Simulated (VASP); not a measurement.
Calculation: revPBE GGA, VASP's PBE PAW potentials (set 64) (plane waves; VASP 6.6.1).

A VASP calculation is set up with these files.

**KPOINTS**
```
k-points along high-symmetry lines
15
Line-mode
Reciprocal
  0.000000   0.000000   0.000000 ! GAMMA
  0.000000   0.500000   0.000000 ! X

  0.000000   0.500000   0.000000 ! X
  0.500000   0.500000   0.000000 ! M

  0.500000   0.500000   0.000000 ! M
  0.000000   0.000000   0.000000 ! GAMMA

  0.000000   0.000000   0.000000 ! GAMMA
  0.500000   0.500000   0.500000 ! R

  0.500000   0.500000   0.500000 ! R
  0.000000   0.500000   0.000000 ! X

  0.500000   0.500000   0.500000 ! R
  0.500000   0.500000   0.000000 ! M
```

**INCAR**
```
NELM  =  100
GGA  =  RE
SYSTEM  =  CoAl
LCHARG  =  .FALSE.
ISMEAR  =  0   ! Gaussian
EDIFF  =  1E-7   ! SCF stop (eV)
PREC  =  Accurate
LREAL  =  .FALSE.   ! projection in real space or not
LORBIT  =  11   ! lm-projected
LASPH  =  .TRUE.   ! aspherical one-centre terms
LMAXMIX  =  4
SIGMA  =  0.05   ! width (eV)
ALGO  =  Normal
ENCUT  =  520
LWAVE  =  .FALSE.
ICHARG  =  11   ! fixed density
```

POSCAR:
```
CoAl
1
    2.8669392518    -0.0000000000    -0.0000000000
    0.0000000000     2.8669392518    -0.0000000000
    0.0000000000    -0.0000000000     2.8669392518
Al Co
1 1
Direct
  0.5000000000   0.5000000000   0.5000000000
  0.0000000000   0.0000000000   0.0000000000
```

POTCAR, in this order: Al Co (PBE.64 set). Program: vasp_std. Read from the step before: CHGCAR.

Output of the run:

**OSZICAR**
```
       N       E                     dE             d eps       ncg     rms          rms(c)
DAV:   1     0.386599004663E+02    0.38660E+02   -0.54912E+03  1800   0.128E+03
DAV:   2    -0.917518501360E+01   -0.47835E+02   -0.44749E+02  1824   0.192E+02
DAV:   3    -0.102880162736E+02   -0.11128E+01   -0.11081E+01  2290   0.384E+01
DAV:   4    -0.103039866094E+02   -0.15970E-01   -0.15965E-01  2306   0.396E+00
DAV:   5    -0.103044743226E+02   -0.48771E-03   -0.48768E-03  2170   0.627E-01
DAV:   6    -0.103044972647E+02   -0.22942E-04   -0.22944E-04  2550   0.107E-01
DAV:   7    -0.103044974521E+02   -0.18744E-06   -0.18661E-06  2068   0.872E-03
DAV:   8    -0.103044974561E+02   -0.40435E-08   -0.35904E-08  1662   0.108E-03
   1 F= -.10304497E+02 E0= -.10303850E+02  d E =-.129420E-02
```

**OUTCAR**
```
 val. band max:       10.4988003370   @ k =   0.2857   0.5000   0.0000

 cond. band min:      10.5303459201   @ k =   0.2500   0.5000   0.0000



 k-point     1 :       0.0000    0.0000    0.0000
  band No.  band energies     occupation
      1      -0.5275      2.00000
      2       7.5412      2.00000
      3       7.5412      2.00000
      4       9.5903      2.00000
      5       9.5903      2.00000
      6       9.5903      2.00000
      7      16.3225      0.00000
      8      16.3225      0.00000
      9      16.3225      0.00000
     10      19.0460      0.00000

 k-point     2 :       0.0000    0.0357    0.0000
  band No.  band energies     occupation
      1      -0.5036      2.00000
      2       7.5391      2.00000
      3       7.5478      2.00000
      4       9.5773      2.00000
      5       9.5773      2.00000
      6       9.5916      2.00000
      7      16.0406      0.00000
      8      16.3561      0.00000
      9      16.3561      0.00000
     10      19.0433      0.00000

 k-point     3 :       0.0000    0.0714    0.0000
  band No.  band energies     occupation
      1      -0.4320      2.00000
      2       7.5310      2.00000
      3       7.5675      2.00000
      4       9.5396      2.00000
      5       9.5396      2.00000
      6       9.5956      2.00000
      7      15.4025      0.00000
      8      16.4557      0.00000
      9      16.4557      0.00000
     10      19.0354      0.00000

 k-point     4 :       0.0000    0.1071    0.0000
  band No.  band energies     occupation
      1      -0.3130      2.00000
      2       7.5119      2.00000
      3       7.5994      2.00000
      4       9.4801      2.00000
      5       9.4802      2.00000
      6       9.6019      2.00000
      7      14.6468      0.00000
      8      16.6184      0.00000
      9      16.6184      0.00000
     10      19.0223      0.00000

 k-point     5 :       0.0000    0.1429    0.0000
  band No.  band energies     occupation
...
```

The density is held fixed in this step, so its total energy and stress have no physical meaning.

The compound is CoAl in the CsCl type structure. It was relaxed first. The run is not spin-polarised, so no magnetic state was tried. CoAl is a metal here: the "val. band max" and "cond. band min" are only the highest filled and lowest empty levels at the sampled k-points, and the small step between them is no band gap.
